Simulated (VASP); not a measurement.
These are PBE GGA with D4 dispersion, VASP's PBE PAW potentials (set 64) (plane waves; VASP 6.6.1) values and carry that method's errors.

Input for VASP

**POSCAR**
```
CdI2
1
    2.1204968303    -3.6728085354     0.0000000000
    2.1204968303     3.6728085354     0.0000000000
    0.0000000000     0.0000000000     6.8818550903
Cd I
1 2
Direct
  0.0000000000   0.0000000000   0.0000000000
  0.3333330000   0.6666670000   0.2517729459
  0.6666670000   0.3333330000   0.7482270541
```

File KPOINTS:
```
Automatic mesh
0
Gamma
6 6 4
0 0 0
```

INCAR:
```
ALGO  =  Normal
EDIFF  =  1E-7
EDIFFG  =  -0.01
ENCUT  =  520
GGA  =  PE
IBRION  =  2
ISIF  =  4
ISMEAR  =  0
IVDW  =  13
LASPH  =  .TRUE.
LCHARG  =  .FALSE.
LMAXMIX  =  4
LREAL  =  .FALSE.
LWAVE  =  .FALSE.
NELM  =  100
NSW  =  30
PREC  =  Accurate
SIGMA  =  0.05
SYSTEM  =  CdI2
```

POTCAR, in this order: Cd I (PBE.64 set). Program: vasp_std.

Output of the run:

OUTCAR:
```
 ion  position               nearest neighbor table
   1  0.000  0.000  0.000-   2 3.00   3 3.00   3 3.00   2 3.00   3 3.00   2 3.00
   2  0.333  0.667  0.252-   1 3.00   1 3.00   1 3.00
   3  0.667  0.333  0.748-   1 3.00   1 3.00   1 3.00
  LATTYP: Found a hexagonal cell.
 ALAT       =     4.2409939100
 C/A-ratio  =     1.6226986495
 Subroutine PRICEL returns:
 Original cell was already a primitive cell.
 Subroutine GETGRP returns: Found 12 space group operations
The static configuration has the point symmetry D_3d.
The dynamic configuration has the point symmetry D_3d.
 Subroutine INISYM returns: Found 12 space group operations
 Subroutine IBZKPT returns following result:
 Found     24 irreducible k-points:

 Following reciprocal coordinates:
            Coordinates               Weight
  0.000000  0.000000  0.000000      1.000000
  0.166667 -0.000000  0.000000      6.000000
  0.333333  0.000000  0.000000      6.000000
  0.500000 -0.000000  0.000000      3.000000
  0.166667  0.166667  0.000000      6.000000
  0.333333  0.166667  0.000000     12.000000
  0.333333  0.333333  0.000000      2.000000
...
```

**OSZICAR**
```
       N       E                     dE             d eps       ncg     rms          rms(c)
DAV:   1     0.160512667308E+03    0.16051E+03   -0.11459E+04   824   0.130E+03
DAV:   2     0.318028396104E+01   -0.15733E+03   -0.15461E+03   975   0.277E+02
DAV:   3    -0.569942114444E+01   -0.88797E+01   -0.88666E+01   972   0.676E+01
DAV:   4    -0.582439952478E+01   -0.12498E+00   -0.12497E+00  1232   0.752E+00
DAV:   5    -0.582485901037E+01   -0.45949E-03   -0.45948E-03  1049   0.475E-01    0.659E+00
DAV:   6    -0.551413731102E+01    0.31072E+00   -0.70540E-01   848   0.884E+00    0.547E+00
DAV:   7    -0.549037231467E+01    0.23765E-01   -0.23764E-01   913   0.320E+00    0.215E+00
DAV:   8    -0.548991015502E+01    0.46216E-03   -0.30336E-02   870   0.209E+00    0.429E-01
DAV:   9    -0.548980297927E+01    0.10718E-03   -0.30520E-03   977   0.641E-01    0.136E-01
DAV:  10    -0.548982709113E+01   -0.24112E-04   -0.34195E-04   925   0.198E-01    0.366E-02
DAV:  11    -0.548983716611E+01   -0.10075E-04   -0.26858E-05   957   0.469E-02    0.167E-02
DAV:  12    -0.548983807879E+01   -0.91267E-06   -0.23101E-06  1091   0.138E-02    0.890E-03
DAV:  13    -0.548983804542E+01    0.33368E-07   -0.12319E-06   891   0.958E-03    0.122E-03
DAV:  14    -0.548983798126E+01    0.64160E-07   -0.10897E-07   685   0.386E-03
   1 F= -.65562514E+01 E0= -.65562514E+01  d E =-.655625E+01
       N       E                     dE             d eps       ncg     rms          rms(c)
DAV:   1    -0.549021093558E+01   -0.37289E-03   -0.13947E-02   818   0.827E-01    0.840E-02
DAV:   2    -0.549010966345E+01    0.10127E-03   -0.30811E-04   848   0.141E-01    0.417E-02
DAV:   3    -0.549006219078E+01    0.47473E-04   -0.48748E-05   934   0.553E-02    0.209E-02
DAV:   4    -0.549005376425E+01    0.84265E-05   -0.17546E-05   954   0.331E-02    0.569E-03
DAV:   5    -0.549005386660E+01   -0.10235E-06   -0.13954E-06   888   0.102E-02    0.315E-03
DAV:   6    -0.549005391482E+01   -0.48217E-07   -0.56961E-08   523   0.159E-03
   2 F= -.65563865E+01 E0= -.65563865E+01  d E =-.135179E-03
       N       E                     dE             d eps       ncg     rms          rms(c)
DAV:   1    -0.549195014123E+01   -0.18963E-02   -0.12575E-01   816   0.248E+00    0.252E-01
DAV:   2    -0.549104030640E+01    0.90983E-03   -0.27825E-03   845   0.424E-01    0.125E-01
DAV:   3    -0.549061327970E+01    0.42703E-03   -0.44488E-04   935   0.167E-01    0.626E-02
DAV:   4    -0.549053976565E+01    0.73514E-04   -0.15624E-04   941   0.986E-02    0.171E-02
DAV:   5    -0.549054092126E+01   -0.11556E-05   -0.12343E-05   889   0.302E-02    0.953E-03
DAV:   6    -0.549054133658E+01   -0.41532E-06   -0.53588E-07   937   0.476E-03    0.371E-03
DAV:   7    -0.549054151569E+01   -0.17911E-06   -0.16662E-07   716   0.315E-03    0.656E-04
DAV:   8    -0.549054152207E+01   -0.63801E-08   -0.25300E-08   448   0.109E-03
   3 F= -.65566326E+01 E0= -.65566326E+01  d E =-.381239E-03
       N       E                     dE             d eps       ncg     rms          rms(c)
DAV:   1    -0.549641217921E+01   -0.58707E-02   -0.50442E-01   816   0.498E+00    0.502E-01
DAV:   2    -0.549278278797E+01    0.36294E-02   -0.11171E-02   845   0.840E-01    0.251E-01
DAV:   3    -0.549107144557E+01    0.17113E-02   -0.17927E-03   935   0.339E-01    0.125E-01
DAV:   4    -0.549078686242E+01    0.28458E-03   -0.62089E-04   941   0.198E-01    0.345E-02
DAV:   5    -0.549079113653E+01   -0.42741E-05   -0.46620E-05   895   0.585E-02    0.195E-02
DAV:   6    -0.549079287993E+01   -0.17434E-05   -0.21541E-06   959   0.982E-03    0.732E-03
DAV:   7    -0.549079354078E+01   -0.66085E-06   -0.63023E-07   903   0.613E-03    0.138E-03
DAV:   8    -0.549079357462E+01   -0.33836E-07   -0.10450E-07   657   0.205E-03
   4 F= -.65564002E+01 E0= -.65564002E+01  d E =-.148808E-03
       N       E                     dE             d eps       ncg     rms          rms(c)
DAV:   1    -0.549375533830E+01   -0.29618E-02   -0.27368E-01   816   0.367E+00    0.374E-01
DAV:   2    -0.549178181277E+01    0.19735E-02   -0.59830E-03   843   0.617E-01    0.185E-01
DAV:   3    -0.549086187953E+01    0.91993E-03   -0.91772E-04   950   0.247E-01    0.931E-02
DAV:   4    -0.549069600867E+01    0.16587E-03   -0.35005E-04   925   0.153E-01    0.251E-02
DAV:   5    -0.549069980492E+01   -0.37963E-05   -0.30319E-05   885   0.475E-02    0.139E-02
DAV:   6    -0.549070058925E+01   -0.78434E-06   -0.12978E-06   917   0.769E-03    0.511E-03
DAV:   7    -0.549070087750E+01   -0.28824E-06   -0.33951E-07   927   0.475E-03    0.914E-04
DAV:   8    -0.549070089764E+01   -0.20140E-07   -0.34307E-08   487   0.131E-03
   5 F= -.65566632E+01 E0= -.65566632E+01  d E =-.411827E-03
```

OUTCAR:
```
------------------------ aborting loop because EDIFF is reached ----------------------------------------
  Edisp (eV):   -1.06596
  FORCE on cell =-STRESS in cart. coord.  units (eV):
  Direction    XX          YY          ZZ          XY          YZ          ZX
  --------------------------------------------------------------------------------------
  Total      -0.06494    -0.06494    -0.04932    -0.00000    -0.00000     0.00000
  in kB      -0.97067    -0.97067    -0.73723    -0.00000    -0.00000     0.00000
  external pressure =       -0.89 kB  Pullay stress =        0.00 kB
  volume of cell :      107.19
      direct lattice vectors                 reciprocal lattice vectors
     2.126819426 -3.683759595 -0.000000000     0.235092831 -0.135730899  0.000000000
     2.126819426  3.683759595  0.000000000     0.235092831  0.135730899 -0.000000000
     0.000000000  0.000000000  6.840999234    -0.000000000 -0.000000000  0.146177476
  FREE ENERGIE OF THE ION-ELECTRON SYSTEM (eV)
  ---------------------------------------------------
  free  energy   TOTEN  =        -6.5566631878 eV

  energy  without entropy=       -6.5566631878  energy(sigma->0) =       -6.55666319

 reached required accuracy - stopping structural energy minimisation
```
(Selected blocks of OUTCAR.)

CONTCAR:
```
CdI2
   1.00000000000000
     2.1268194256765236   -3.6837595946077597   -0.0000000000000000
     2.1268194256765236    3.6837595946077597    0.0000000000000000
     0.0000000000000000    0.0000000000000000    6.8409992343145589
  Cd              I
     1     2
Direct
     0.0000000000000000    0.0000000000000000    0.0000000000000000
     0.3333330000000032    0.6666669999999968    0.2525946630633979
     0.6666669999999968    0.3333330000000032    0.7474053369366022
```

**OUTCAR**
```
 val. band max:        1.9992383171   @ k =   0.1667  -0.0000   0.2500

 cond. band min:       4.3471127066   @ k =   0.5000  -0.0000   0.5000


 Fermi energy:         2.2568670668

 k-point     1 :       0.0000    0.0000    0.0000
  band No.  band energies     occupation
      1     -10.0848      2.00000
      2      -9.3824      2.00000
      3      -5.5729      2.00000
      4      -5.5729      2.00000
      5      -5.4621      2.00000
      6      -5.3827      2.00000
      7      -5.3827      2.00000
      8      -1.7444      2.00000
      9       1.7163      2.00000
     10       1.7164      2.00000
     11       1.8364      2.00000
     12       1.8364      2.00000
     13       1.8927      2.00000
     14       4.4253      0.00000
     15       6.4780      0.00000
     16       8.3508      0.00000
     17       8.3508      0.00000

 k-point     2 :       0.1667   -0.0000    0.0000
  band No.  band energies     occupation
      1      -9.9538      2.00000
      2      -9.3645      2.00000
      3      -5.5547      2.00000
      4      -5.5129      2.00000
      5      -5.4344      2.00000
      6      -5.3875      2.00000
      7      -5.3779      2.00000
      8      -1.6115      2.00000
      9       0.5507      2.00000
     10       1.1454      2.00000
     11       1.2557      2.00000
     12       1.9232      2.00000
     13       1.9758      2.00000
     14       5.2294      0.00000
     15       7.1336      0.00000
     16       7.8274      0.00000
     17       8.6282      0.00000

 k-point     3 :       0.3333    0.0000    0.0000
  band No.  band energies     occupation
      1      -9.6512      2.00000
      2      -9.3428      2.00000
      3      -5.5365      2.00000
      4      -5.4629      2.00000
      5      -5.3862      2.00000
      6      -5.3471      2.00000
      7      -5.3093      2.00000
      8      -1.5338      2.00000
      9      -0.4750      2.00000
     10       0.1161      2.00000
     11       0.7244      2.00000
...
```

Unless said otherwise, spin-orbit coupling is left out, though it shifts the bands of the heavy elements here.

The compound is CdI2 in the 1T layered structure. This run relaxes it. Symmetry was kept, so distortions that lower it aren't found.
